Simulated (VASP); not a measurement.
# LuSb (Pm-3m) in VASP: further runs

LuSb is run at these levels: r2SCAN; tasks: single point, relaxation of cell and atoms.

Program: VASP 6.6.1. These are calculated values, not measurements. Logs are shortened: lines on timing, memory, paths and dates and some standing lists are left out, and cuts for length are marked.

### 1 The cell of the first run

Symmetry: Pm-3m, No. 221, cubic system. The conventional cell has a = 3.586 Å, b = 3.586 Å, c = 3.586 Å, α = 90.00°, β = 90.00°, γ = 90.00°. Within 4.1 Å of Lu (site symmetry m-3m) lie 8 Sb at 3.11 Å and 6 Lu at 3.59 Å. Sb (site symmetry m-3m) has 8 Lu at 3.11 Å and 6 Sb at 3.59 Å within 4.1 Å.

### 2 Single point, r2SCAN

POSCAR

```
LuSb
1.0
    3.5858924521      0.0000000000      0.0000000000
    0.0000000000      3.5858924521      0.0000000000
    0.0000000000      0.0000000000      3.5858924521
Lu Sb
1 1
Direct
    0.0000000000      0.0000000000      0.0000000000
    0.5000000000      0.5000000000      0.5000000000
```

INCAR.step1

```
SYSTEM = LuSb
PREC = Accurate ; ENCUT = 520
ISMEAR = -1 ; SIGMA = 0.1
LREAL = .FALSE. ; LASPH = .TRUE.
NELM = 60 ; NBANDS = 22
GGA = PE ; ALGO = Normal
EDIFF = 1E-4 ; LWAVE = .TRUE.
LCHARG = .FALSE.
```

INCAR.step2

```
SYSTEM = LuSb
PREC = Accurate ; ENCUT = 520
EDIFF = 1E-6 ; ISMEAR = -1
SIGMA = 0.1 ; LREAL = .FALSE.
LASPH = .TRUE. ; NELM = 60
ALGO = Normal ; ISIF = 2
LWAVE = .FALSE. ; LCHARG = .FALSE.
METAGGA = R2SCAN ; LMIXTAU = .TRUE.
NBANDS = 22 ; ISTART = 1
```

KPOINTS

```
regular mesh
0
G
  5 5 5
  0 0 0
```

Potentials or basis: VASP PAW PBE potentials, release 64 (Lu, Sb).

On the command line:

```
$ cat potpaw_PBE.64/Lu/POTCAR potpaw_PBE.64/Sb/POTCAR > POTCAR
$ cp INCAR.step1 INCAR
$ mpirun -np 1 vasp_std > vasp.out
$ cp INCAR.step2 INCAR
$ mpirun -np 1 vasp_std > vasp.out
```

OUTCAR:

```text
SYSTEM = LuSb
   PREC = Accurate
   ENCUT = 520
   EDIFF = 1E-6
   ISMEAR = -1
   LREAL = .FALSE.
   LASPH = .TRUE.
   NELM = 60
   ISIF = 2
   METAGGA = R2SCAN
   ISTART = 1

 ion  position               nearest neighbor table
   1  0.000  0.000  0.000-   2 3.11   2 3.11   2 3.11   2 3.11   2 3.11   2 3.11   2 3.11   2 3.11

   2  0.500  0.500  0.500-   1 3.11   1 3.11   1 3.11   1 3.11   1 3.11   1 3.11   1 3.11   1 3.11

  LATTYP: Found a simple cubic cell.
 ALAT       =     3.5858924521

  Lattice vectors:

 A1 = (   3.5858924521,   0.0000000000,   0.0000000000)
 A2 = (   0.0000000000,   3.5858924521,   0.0000000000)
 A3 = (   0.0000000000,   0.0000000000,   3.5858924521)

Analysis of symmetry for initial positions (statically):
=====================================================================
 Subroutine PRICEL returns:
 Original cell was already a primitive cell.

 Routine SETGRP: Setting up the symmetry group for a
 simple cubic supercell.

 Subroutine GETGRP returns: Found 48 space group operations
 (whereof 48 operations were pure point group operations)
 out of a pool of 48 trial point group operations.

The static configuration has the point symmetry O_h .

Analysis of symmetry for dynamics (positions and initial velocities):
=====================================================================
 Subroutine PRICEL returns:
 Original cell was already a primitive cell.

 Routine SETGRP: Setting up the symmetry group for a
 simple cubic supercell.

 Subroutine GETGRP returns: Found 48 space group operations
 (whereof 48 operations were pure point group operations)
 out of a pool of 48 trial point group operations.

The dynamic configuration has the point symmetry O_h .

 Subroutine INISYM returns: Found 48 space group operations
 (whereof 48 operations are pure point group operations),
 and found     1 'primitive' translations

----------------------------------------------------------------------------------------

                                     Primitive cell

  volume of cell :      46.1096

  direct lattice vectors                    reciprocal lattice vectors
     3.585892452  0.000000000  0.000000000     0.278870606  0.000000000  0.000000000
     0.000000000  3.585892452  0.000000000     0.000000000  0.278870606  0.000000000
     0.000000000  0.000000000  3.585892452     0.000000000  0.000000000  0.278870606

  length of vectors
     3.585892452  3.585892452  3.585892452     0.278870606  0.278870606  0.278870606

  position of ions in fractional coordinates (direct lattice)
     0.000000000  0.000000000  0.000000000
     0.500000000  0.500000000  0.500000000

  ion indices of the primitive-cell ions
   primitive index   ion index
                 1           1
                 2           2

----------------------------------------------------------------------------------------

 KPOINTS: regular mesh

Automatic generation of k-mesh.
 Grid dimensions read from file:
 generate k-points for:    5    5    5

 Generating k-lattice:

  Cartesian coordinates                     Fractional coordinates (reciprocal lattice)
     0.055774121  0.000000000  0.000000000     0.200000000  0.000000000  0.000000000
     0.000000000  0.055774121  0.000000000     0.000000000  0.200000000  0.000000000
     0.000000000  0.000000000  0.055774121     0.000000000  0.000000000  0.200000000

  Length of vectors
     0.055774121  0.055774121  0.055774121

  Shift w.r.t. Gamma in fractional coordinates (k-lattice)
     0.000000000  0.000000000  0.000000000

 Subroutine IBZKPT returns following result:
 ===========================================

 Found     10 irreducible k-points:

 Following reciprocal coordinates:
            Coordinates               Weight
  0.000000  0.000000  0.000000      1.000000
  0.200000  0.000000  0.000000      6.000000
  0.400000  0.000000  0.000000      6.000000
  0.200000  0.200000  0.000000     12.000000
  0.400000  0.200000  0.000000     24.000000
  0.400000  0.400000  0.000000     12.000000
  0.200000  0.200000  0.200000      8.000000
  0.400000  0.200000  0.200000     24.000000
  0.400000  0.400000  0.200000     24.000000
  0.400000  0.400000  0.400000      8.000000
   k-points           NKPTS =     10   k-points in BZ     NKDIM =     10   number of bands    NBANDS=     22
   number of dos      NEDOS =    301   number of ions     NIONS =      2
   total plane-waves  NPLWV =  21952
   dimension x,y,z NGX =    28 NGY =   28 NGZ =   28
   dimension x,y,z NGXF=    56 NGYF=   56 NGZF=   56
   ions per type =               1   1
   NGX,Y,Z   is equivalent  to a cutoff of  12.98, 12.98, 12.98 a.u.
   NGXF,Y,Z  is equivalent  to a cutoff of  25.96, 25.96, 25.96 a.u.
 SYSTEM =  LuSb
   PREC   = accura    normal or accurate (medium, high low for compatibility)
   ISTART =      1    job   : 0-new  1-cont  2-samecut
   ICHARG =      0    charge: 1-file 2-atom 10-const
   ISPIN  =      1    spin polarized calculation?
   LNONCOLLINEAR =      F non collinear calculations
   LSORBIT =      F    spin-orbit coupling
   LASPH  =      T    aspherical Exc in radial PAW
   ENCUT  =  520.0 eV  38.22 Ry    6.18 a.u.   6.67  6.67  6.67*2*pi/ulx,y,z
   NELM   =     60;   NELMIN=  2; NELMDL=  0     # of ELM steps
   EDIFF  = 0.1E-05   stopping-criterion for ELM
   LREAL  =      F    real-space projection
   EDIFFG = 0.1E-04   stopping-criterion for IOM
   NSW    =      0    number of steps for IOM
   IBRION =     -1    ionic relax: 0-MD 1-quasi-New 2-CG
   NFREE  =      0    steps in history (QN), initial steepest desc. (CG)
   ISIF   =      2    stress and relaxation
   ISYM   =      2    0-nonsym 1-usesym 2-fastsym
   POTIM  = 0.5000    time-step for ionic-motion
   TEBEG  =    0.0;   TEEND  =   0.0 temperature during run
   PSTRESS=    0.0 pullay stress
   NELECT =      30.0000    total number of electrons
   NUPDOWN=      -1.0000    fix difference up-down
   EMIN   =  10.00;   EMAX   =-10.00  energy-range for DOS
   EFERMI =   0.00;   METHOD = LEGACY
   ISMEAR =    -1;   SIGMA  =   0.10  broadening in eV -4-tet -1-fermi 0-gaus
   EFERMI_NEDOS =   21; number of points for ismear=-14 and -15
   IALGO  =     38    algorithm
   IMIX   =      4    mixing-type and parameters
     AMIX     =   0.40;   BMIX     =  1.00
     AMIX_MAG =   1.60;   BMIX_MAG =  1.00
  volume/ion in A,a.u.               =      23.05       155.58
  Fermi-wavevector in a.u.,A,eV,Ry     =   1.418572  2.680712 27.379629  2.012346
  Thomas-Fermi vector in A             =   2.539683
   LORBIT       =      0    0 simple, 1 ext, 2 COOP (PROOUT), +10 PAW based schemes
   METAGGA = R2SCAN    functional components
   LHFCALC =     F    Hartree Fock is set to
   AEXX    =    0.0000 exact exchange contribution
   IVDW    =     0    specifies the selected vdW correction
   LEPSILON=     F    determine dielectric tensor
   LRPA    =     F    only Hartree local field effects (RPA)
 non-spin polarized calculation
  energy-cutoff  :      520.00
  volume of cell :       46.11
 maximum number of plane-waves:      1261
 NGX is ok and might be reduce to    28
   NGX = 13   NGY = 13   NGZ = 13

 number of electron      30.0000011 magnetization

 Free energy of the ion-electron system (eV)
  ---------------------------------------------------
  ext. energy  EPLUGINS =         0.00000000
  ---------------------------------------------------
  free energy    TOTEN  =       -65.06706546 eV

  energy without entropy =      -65.00775094  energy(sigma->0) =      -65.03740820

 E-fermi :   7.0896     XC(G=0): -12.1574

 val. band max:        7.0230050839   @ k =   0.2000   0.0000   0.0000
 cond. band min:       7.1610936464   @ k =   0.4000   0.0000   0.0000
 fundamental gap:      0.1380885625
 Fermi energy:         7.0895924542

 k-point     1 :       0.0000    0.0000    0.0000
  band No.  band energies     occupation
      1     -51.2232      2.00000
      2     -21.2010      2.00000
      3     -21.2010      2.00000
      4     -21.2010      2.00000
      5      -5.3024      2.00000
      6       1.5065      2.00000
[... 14 lines left out ...]
     21      11.5526      0.00000
     22      17.1398      0.00000

 k-point     2 :       0.2000    0.0000    0.0000
  band No.  band energies     occupation
      1     -51.2210      2.00000
      2     -21.2761      2.00000
      3     -21.1929      2.00000
      4     -21.1929      2.00000
      5      -4.7779      2.00000
      6       1.4845      2.00000
[... 14 lines left out ...]
     21      13.4655      0.00000
     22      14.9738      0.00000

 k-point     3 :       0.4000    0.0000    0.0000
  band No.  band energies     occupation
      1     -51.2173      2.00000
      2     -21.3948      2.00000
      3     -21.1798      2.00000
      4     -21.1798      2.00000
      5      -3.5228      2.00000
      6       0.8723      2.00000
[... 14 lines left out ...]
     21      13.9105      0.00000
     22      14.3829      0.00000

 k-point     4 :       0.2000    0.2000    0.0000
  band No.  band energies     occupation
      1     -51.2187      2.00000
      2     -21.2704      2.00000
      3     -21.2619      2.00000
      4     -21.1857      2.00000
      5      -4.3126      2.00000
      6       1.4928      2.00000
[... 14 lines left out ...]
     21      15.0335      0.00000
     22      16.5053      0.00000

 k-point     5 :       0.4000    0.2000    0.0000
  band No.  band energies     occupation
      1     -51.2151      2.00000
      2     -21.3821      2.00000
      3     -21.2500      2.00000
      4     -21.1741      2.00000
      5      -3.2515      2.00000
      6       1.3058      2.00000
[... 14 lines left out ...]
     21      13.7372      0.00000
     22      14.6556      0.00000

 k-point     6 :       0.4000    0.4000    0.0000
  band No.  band energies     occupation
      1     -51.2115      2.00000
      2     -21.3630      2.00000
      3     -21.3598      2.00000
      4     -21.1648      2.00000
      5      -2.7101      2.00000
      6       1.4633      2.00000
[... 14 lines left out ...]
     21      12.7132      0.00000
     22      16.4078      0.00000

 k-point     7 :       0.2000    0.2000    0.2000
  band No.  band energies     occupation
      1     -51.2165      2.00000
      2     -21.2657      2.00000
      3     -21.2526      2.00000
      4     -21.2526      2.00000
      5      -3.8923      2.00000
      6       1.4977      2.00000
[... 14 lines left out ...]
     21      14.2387      0.00000
     22      16.7227      0.00000

 k-point     8 :       0.4000    0.2000    0.2000
  band No.  band energies     occupation
      1     -51.2129      2.00000
      2     -21.3700      2.00000
      3     -21.2465      2.00000
      4     -21.2375      2.00000
      5      -2.9539      2.00000
      6       1.4460      2.00000
[... 14 lines left out ...]
     21      14.1996      0.00000
     22      15.5152      0.00000

 k-point     9 :       0.4000    0.4000    0.2000
  band No.  band energies     occupation
      1     -51.2094      2.00000
      2     -21.3517      2.00000
      3     -21.3483      2.00000
      4     -21.2289      2.00000
      5      -2.3274      2.00000
      6       1.4797      2.00000
[... 14 lines left out ...]
     21      14.5415      0.00000
     22      16.1288      0.00000

 k-point    10 :       0.4000    0.4000    0.4000
  band No.  band energies     occupation
      1     -51.2060      2.00000
      2     -21.3347      2.00000
      3     -21.3296      2.00000
      4     -21.3296      2.00000
      5      -1.4354      2.00000
      6       1.5068      2.00000
[... 14 lines left out ...]
     21      14.3279      0.00000
     22      15.7210      0.00000

------------------------ aborting loop because EDIFF is reached ----------------------------------------

  FORCE on cell =-STRESS in cart. coord.  units (eV):
  Direction    XX          YY          ZZ          XY          YZ          ZX
  --------------------------------------------------------------------------------------
  -------------------------------------------------------------------------------------
  Total        3.0312227      3.0312227      3.0312227     -0.0000000      0.0000000     -0.0000000
  in kB      105.3262550    105.3262550    105.3262550     -0.0000000      0.0000000     -0.0000000
  external PRESSURE =     105.3262550 kB  Pullay stress =       0.0000000 kB

 VOLUME and BASIS-vectors are now :
 -----------------------------------------------------------------------------
  energy-cutoff  :      520.00
  volume of cell :       46.11
      direct lattice vectors                 reciprocal lattice vectors
     3.585892452  0.000000000  0.000000000     0.278870606  0.000000000  0.000000000
     0.000000000  3.585892452  0.000000000     0.000000000  0.278870606  0.000000000
     0.000000000  0.000000000  3.585892452     0.000000000  0.000000000  0.278870606

 POSITION                                       TOTAL-FORCE (eV/Angst)
 -----------------------------------------------------------------------------------
      0.00000      0.00000      0.00000         0.000000      0.000000      0.000000
      1.79295      1.79295      1.79295         0.000000      0.000000      0.000000
 -----------------------------------------------------------------------------------
    total drift:                               -0.000000     -0.000000     -0.000000

  FREE ENERGIE OF THE ION-ELECTRON SYSTEM (eV)
  ---------------------------------------------------
  free  energy   TOTEN  =       -65.0670654621 eV

  energy  without entropy=      -65.0077509354  energy(sigma->0) =      -65.03740820
```

It took 37 s on 1 thread of Intel Xeon 8481C, shared host; peak memory 0.18 GiB.

What came out:

```yaml
Free_energy: -65.0671 eV
Pressure: 10.5 GPa
Band_gap_on_the_k_mesh: zero (bands 15 and 16 overlap by 0.52 eV)
```

Caveat: the cell stands under pressure; the PAW data sets were made with another functional, which shifts forces and pressure a little; spin-orbit coupling is left out, which moves the levels of the heavy elements.

(Part 1 of 2 ends here.)

The gap in the log of VASP goes by the Fermi energy; the results here count the filled bands.